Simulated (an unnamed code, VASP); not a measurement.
# SnI2 in two plane-wave programs, part 2 of 2

One calculation is typed for both programs; each brings its own data sets. How far apart do they land? The cell is generated by rule, not measured, and may not be a known phase. The cell is taken from a series of runs on this material, whose earlier steps may have relaxed, scaled, displaced or heated it; both programs get it as it stands.

VASP 6.6.1 and the unnamed code.

So far: The starting structure; VASP: zone-centre phonons, r2SCAN.

The structure was built from a prototype and need not be the compound's stable phase.

### Step 3. The unnamed code: zone-centre phonons, r2SCAN

Level of this step: the unnamed code beside VASP: Kohn-Sham DFT, plane waves, r2SCAN (unnamed code).

The unnamed code runs on its default PAW (the set named soft_2) files.

The same cell, functional and mesh now go to the unnamed code, which takes its cutoff from its data sets.

input.yaml

```yaml
crystal:
  lattice:
    - [0.0, 3.9145805793, 3.9145805793]
    - [3.9145805793, 0.0, 3.9145805793]
    - [3.9145805793, 3.9145805793, 0.0]
  atoms:
    - { symbol: Sn, position: [0.0, 0.0, 0.0] }
    - { symbol: I, position: [0.25, 0.25, 0.25] }
    - { symbol: I, position: [0.75, 0.75, 0.75] }
kpoints:
  mp_grid: { grid: [8, 8, 8] }
hamiltonian:
  xc: r2scan
scf:
  occupations: { method: fixed }
output:
  eigenvalues: true
phonons:
  method: dfpt
  dielectric: true
  rigid_motions: translations
```

On the command line:

```
$ dft run input.yaml --threads 4 --pin off --max-ram 7168MiB --backend cpu --events-out ev --progress --plain --runs-dir out
```

Numbers of over 12 decimals in the logs are rounded to 6 here.

Log:

```text
Engine: dft, aarch64-unknown-linux-gnu
Pseudopotentials: kind: paw
Pseudopotential: Sn, paw, valence charge 14, recommended cutoff 500 eV (meta_gga), Sn.paw
Pseudopotential: I, paw, valence charge 17, recommended cutoff 500 eV (meta_gga), I.paw
Functional definition: r2SCAN
  parameter k0 = 0.174
  parameter k1 = 0.065
  parameter a1 = 4.9479
  exchange = r2scan_x(k0 = k0, k1 = k1, a1 = a1)
  correlation = r2scan_c
Crystal: 3 atoms, lattice volume = 119.974 Å³
Basis set: ecut = 500 eV, 3071 PW (Γ), exchange–correlation on 225×225×225 points (125 copies of the dense FFT grid, shifted against one another)
Bands: 29, of which v1, the nominal top of the filled ones, is band 24 counted from 1 (23 counted from 0)
Symmetry: 48 space group operations
k-points: 95 of 512 (irreducible under 4 space group operations, time reversal used)
Non-local potential: Sn, projectors of the file, l = 0: 2, l = 1: 2, l = 2: 2, l = 3: 2
Non-local potential: I, projectors of the file, l = 0: 2, l = 1: 2, l = 2: 2, l = 3: 2
PAW form: soft (Blöchl's): semilocal exchange-correlation on the pseudo side does not see the compensation charge
PAW frozen core: Sn, regenerated for the run's functional (the file was generated under x = pbe(κ = 0.804, μ = 0.219515), c = pbe(β = 0.066725))
PAW frozen core: I, regenerated for the run's functional (the file was generated under x = pbe(κ = 0.804, μ = 0.219515), c = pbe(β = 0.066725))
PAW one-centre angular grid: Sn, 590 points (default); XC on 249 of its mesh's 2787 points in the sphere
PAW one-centre angular grid: I, 590 points (default); XC on 160 Gauss nodes
Initial density: superposition of atomic densities (neutral atoms: chi_scale 0, normalization atom), corrected by the library's trained network
Initial wavefunctions: pseudopotential atomic-orbital guess
Functional: x = r2scan, c = r2scan; τ floored in thin density (d = 2e-4 eV/Å³)
SCF iter   1: F=—  HF=-21095.790475 eV  |F-HF|=—  |Δ(HF+E_count)|=         —  Δρ=2.59e-3  dr2=8.80e-3  dr2_τ=1.65e-3  ethr=1.77e-3  ⟨swp⟩=5.1  Hψ=10225  notcnv=0  defer=236
preconditioner: auto → Resta (q_TF=auto, 2.342 Å⁻¹)  ε∞=3.4  [insulator: Δε(μ)=1.773 eV  Ē_g=9.259 eV  n_scr=26 (ndim 8)  ℏωp=14.4 eV  f_vac=0.129  ε∞_Penn≈3.4]
SCF iter   2: F=—  HF=-21095.797141 eV  |F-HF|=—  |Δ(HF+E_count)|=   6.67e-3  Δρ=1.38e-3  dr2=3.10e-3  dr2_τ=3.49e-5  ethr=1.83e-5  ⟨swp⟩=2.5  Hψ=5109  notcnv=0  defer=264
SCF iter   3: F=—  HF=-21095.797406 eV  |F-HF|=—  |Δ(HF+E_count)|=   2.65e-4  Δρ=4.38e-4  dr2=1.79e-4  dr2_τ=1.26e-5  ethr=6.46e-6  ⟨swp⟩=2.9  Hψ=5299  notcnv=0  defer=264
SCF iter   4: F=—  HF=-21095.797337 eV  |F-HF|=—  |Δ(HF+E_count)|=   6.89e-5  Δρ=1.83e-4  dr2=4.28e-5  dr2_τ=6.63e-7  ethr=3.73e-7  ⟨swp⟩=2.0  Hψ=4940  notcnv=0  defer=264
SCF iter   5: F=—  HF=-21095.797365 eV  |F-HF|=—  |Δ(HF+E_count)|=   2.79e-5  Δρ=4.55e-5  dr2=5.44e-6  dr2_τ=1.24e-7  ethr=8.92e-8  ⟨swp⟩=2.0  Hψ=4940  notcnv=0  defer=222
SCF iter   6: F=—  HF=-21095.797367 eV  |F-HF|=—  |Δ(HF+E_count)|=   1.83e-6  Δρ=1.77e-5  dr2=4.11e-7  dr2_τ=9.07e-9  ethr=1.13e-8  ⟨swp⟩=2.0  Hψ=3419  notcnv=0  defer=204
SCF iter   7: F=—  HF=-21095.797392 eV  |F-HF|=—  |Δ(HF+E_count)|=   2.50e-5  Δρ=6.39e-6  dr2=3.79e-8  dr2_τ=1.30e-9  ethr=8.55e-10  ⟨swp⟩=2.0  Hψ=4967  notcnv=0  defer=178
SCF iter   8: F=—  HF=-21095.797392 eV  |F-HF|=—  |Δ(HF+E_count)|=   8.57e-9  Δρ=9.45e-7  dr2=8.64e-10  dr2_τ=3.19e-11  ethr=7.90e-11  ⟨swp⟩=2.0  Hψ=4940  notcnv=0  defer=179
SCF iter   9: F=—  HF=-21095.797392 eV  |F-HF|=—  |Δ(HF+E_count)|=   1.70e-9  Δρ=3.91e-7  dr2=1.32e-10  dr2_τ=2.97e-12  ethr=1.00e-12  ⟨swp⟩=16.8  Hψ=20057  notcnv=0
SCF iter  10: F=-21095.797392 eV  HF=-21095.797392 eV  |F-HF|=3.64e-12  |Δ(HF+E_count)|=  7.28e-12  Δρ=3.35e-8  dr2=1.53e-12  dr2_τ=1.89e-14  ethr=1.00e-12  ⟨swp⟩=7.0  Hψ=12689  notcnv=0
SCF 1 converged in 10 iterations: F = -21095.797392 eV  dr2 = 1.53e-12
  greatest PAW one-centre occupation: 0.999 electrons in one spin orbital (limit 2), on the I atom at site 2 (counted from 0), in its partial waves of l = 2
DFPT response loops at Γ: preconditioner auto → Resta (q_TF=auto, 2.342 Å⁻¹)  ε∞=5.8 (no band partly filled); β = 1.00, the filter's whole step (`scf.mixing.beta` (0.50) is not read by the response loops at its default; to damp them type it under 1.00, their step now; it binds the ground state too); Broyden in place of MSR1
── the response to a field inside a basis, on 8×8×8 k-points: an SCF that follows is theirs, and a resumed run solves both again ──
Bands: 25, of which v1, the nominal top of the filled ones, is band 24 counted from 1 (23 counted from 0)
k-points: 60 of 512 (irreducible under 12 space group operations)
Initial density: handed on by an earlier stage of this run
Initial wavefunctions: pseudopotential atomic-orbital guess (no wavefunctions were taken with the density)
Eigensolver: Dense (60 Hₖ)
SCF iter   1: F=—  HF=-21095.776156 eV  |F-HF|=—  |Δ(HF+E_count)|=         —  Δρ=5.32e-5  dr2=1.64e-6  dr2_τ=1.41e-6  ethr=1.00e-1
preconditioner: auto → Resta (q_TF=auto, 2.342 Å⁻¹)  ε∞=4.9  [insulator: Δε(μ)=1.856 eV  Ē_g=7.269 eV  n_scr=26 (ndim 8)  ℏωp=14.4 eV  f_vac=0.129  ε∞_Penn≈4.9]
SCF iter   2: F=—  HF=-21095.776162 eV  |F-HF|=—  |Δ(HF+E_count)|=   5.78e-6  Δρ=2.99e-5  dr2=6.00e-7  dr2_τ=4.39e-8  ethr=3.41e-9
SCF iter   3: F=-21095.776163 eV  HF=-21095.776163 eV  |F-HF|=1.53e-8  |Δ(HF+E_count)|=   1.50e-6  Δρ=3.78e-6  dr2=3.22e-8  dr2_τ=3.67e-10  ethr=1.25e-9
SCF 1 converged in 3 iterations: F = -21095.776163 eV  dr2 = 3.22e-8
DFPT response loops at Γ: preconditioner auto → Resta (q_TF=auto, 2.342 Å⁻¹)  ε∞=5.7 (no band partly filled); β = 1.00, the filter's whole step (`scf.mixing.beta` (0.50) is not read by the response loops at its default; to damp them type it under 1.00, their step now; it binds the ground state too); Broyden in place of MSR1
SCF converged after 10 iterations
Free energy (F): -21095.797392 eV
Harris-Foulkes:  -21095.797392 eV  (|F-HF|=3.64e-12)
Internal energy: -21095.797392 eV  (E = F + TS)
E sigma→0 (E₀):  -21095.797392 eV
Fermi energy:    5.314861 eV
--- Per-component energies (eV) ---
  E_band       = -946.138602
  E_kinetic    = 560.010066
  E_local      = -5177.042948  (includes V_loc(G=0)·N_el)
  E_nonlocal   = -215.609226
  E_hartree    = 2727.675665
  E_xc         = -616.890847
  E_vxc        = -383.338453  (∫ρ·V_xc dr)
  E_paw        = -13830.086103  (= ΣΔE_a)
  E_vpaw       = -1208.211287  (= ΣTr[D̂ρ^β])
  E_aug_tail   = -0.000056  (compensation charges beyond the density's cutoff)
  E_vtau       = 22.701945  (kinetic-family band-sum trace: ∫τ·v_τ [+ j·A + Jᵃ·Aᵃ] dr)
  E_ewald      = -4544.735370
  E_core_change = 0.881426  (= ΣΔE_core)
  E_smearing   = -0.000000  (= −TS)
  E_closure    = 0.000000  (closes the sum)
  Σ components = -21095.797392   (vs F -21095.797392, Δ=0.00e0)
--- Band table (eV; the first three rows and the last of 95) ---
  k-point 0: bands = [... 20 lower, 2.9053, 3.9834, 3.9834, 3.9834, 7.3355, 7.3355, 7.3355, 11.5080, ... 1 higher]
  k-point 1: bands = [... 20 lower, 2.8858, 3.9244, 3.9244, 4.3767, 7.4195, 7.4674, 7.4674, 11.7608, ... 1 higher]
  k-point 2: bands = [... 20 lower, 2.8511, 3.7717, 3.7717, 4.8687, 7.8365, 7.8365, 7.9050, 12.3945, ... 1 higher]
  k-point 94: bands = [... 20 lower, 3.0162, 4.2197, 5.0943, 5.1618, 8.5562, 8.7356, 8.7356, 11.9649, ... 1 higher]
--- Phonons (Γ-DFPT): 2 representative perturbations + reference, on 95 of 512 k-points (Σ response iterations 16) ---
  k mesh reduced under 4 symmetry operations, with k and −k counted as one. Each operation leaves every solved perturbation unchanged. A smaller set is not considered because the functional reads the kinetic-energy density
  ASR residual: 1.981e-4 → 0.000e0 eV/Å²; symmetrization residual: 2.052e-4 eV/Å²
  ASR residual per site (eV/Å²): 1.98e-4 1.27e-4 1.27e-4
  Γ frequencies (cm⁻¹): -33.81 -33.81 -33.81 0.00 0.00 0.00 88.13 88.13 88.13
  ε∞ (high-frequency dielectric tensor):
        7.582795     0.000000     0.000000
        0.000000     7.582795     0.000000
        0.000000     0.000000     7.582795
  softest optical mode at Γ: -33.81 cm⁻¹; the repairs (sum rule, projections) moved no ω² at Γ by more than (2.16 cm⁻¹)²
  Born effective charges Z* (e; rows j = field, columns β = displacement):
    site 0:
         4.54527   -0.00000   -0.00000
         0.00000    4.54527    0.00000
        -0.00000   -0.00000    4.54527
    site 1:
        -2.27263   -0.00000   -0.00000
        -0.00000   -2.27263   -0.00000
         0.00000    0.00000   -2.27263
    site 2:
        -2.27263    0.00000    0.00000
         0.00000   -2.27263    0.00000
         0.00000   -0.00000   -2.27263
  Z* charge neutrality: 1.239e-3 e pre-enforcement
  solved inside a basis spanned on kpoints, on 8×8×8 k-points, its susceptibility summed on 12×12×12: ε∞ is read to err by 2.4e-2, Z* by 1.9e-2 e (field_mesh: kpoints solves on kpoints); Z* is corrected for what the basis lacks
  optical modes at Γ without the LO–TO term, one row a degenerate level:
      ω (cm⁻¹)  modes    IR ((D/Å)²/amu)
        -33.81      3            17.6789
         88.13      3             0.0000
  optical modes at Γ + LO–TO along q̂ = [1.0000, 0.0000, 0.0000]:
      ω (cm⁻¹)  modes    IR ((D/Å)²/amu)
        -33.81      2            11.7860
         88.13      3             0.0000
        112.57      1             5.8930
  optical modes at Γ + LO–TO along q̂ = [0.0000, 1.0000, 0.0000]:
      ω (cm⁻¹)  modes    IR ((D/Å)²/amu)
        -33.81      2            11.7860
         88.13      3             0.0000
        112.57      1             5.8930
  optical modes at Γ + LO–TO along q̂ = [0.0000, 0.0000, 1.0000]:
      ω (cm⁻¹)  modes    IR ((D/Å)²/amu)
        -33.81      2            11.7860
         88.13      3             0.0000
        112.57      1             5.8930
```

The job ended after 5.3 min (4 threads of Arm Neoverse V1, shared host; peak memory 4.2 GiB).

### Step 4. Differences

Known differences besides the potentials themselves: VASP keeps PBE cores, the unnamed code makes them for the functional; fixed occupations in the unnamed code, narrow Gaussian smearing in VASP; the data sets hold 48 valence electrons in the unnamed code (on its default PAW (the set named soft_2) files) and 28 in VASP; the cutoff is 500 eV in the unnamed code and 550 eV in VASP; VASP uses finite displacements, the unnamed code perturbation theory. Total energies have different zeros and are not compared.

The two programs side by side:

| quantity | unnamed code | VASP | difference |
| --- | --- | --- | --- |
| optical mode 1 to 3 (imaginary, printed as negative) (cm⁻¹) | -33.8 | -31.8 | -2.0 |
| optical mode 4 to 6 (cm⁻¹) | 88.1 | 88.1 | +0.01 % |

Modes are paired by rising frequency, not by their patterns, so a pair may set unlike modes beside each other; they are those without the splitting of longitudinal modes.

### Step 5. Results

```yaml
r_m_s_difference_of_the_optical_zone_centre_modes_each_program_s_sorted_by_frequency_zone_centre_phonons_r2scan: 1.4 cm⁻¹
```

In words: The r.m.s. difference of the optical zone-centre modes, each program's sorted by frequency is 1.4 cm⁻¹ (zone-centre phonons, r2SCAN). The data sets hold unlike numbers of valence electrons (48 in the unnamed code and 28 in VASP), so part of the differences may come from the potentials. How closely two codes agree says nothing of how well the functional describes the real material.

[Lines on the potential files, build, host, timing and source positions are cut from VASP's logs without a mark.]

[Logs are printed without paths, hosts, clocks, repeated set-up lines and the standing remarks that a program may print on its own settings, such as how far it seeks lower states.]

[Hosts, paths, dates, database ids (printed as entryN), source tags and the programs' standing remarks are cut or masked in the printed files.]

[VASP runs that did not converge can be left out without a line of their own.]
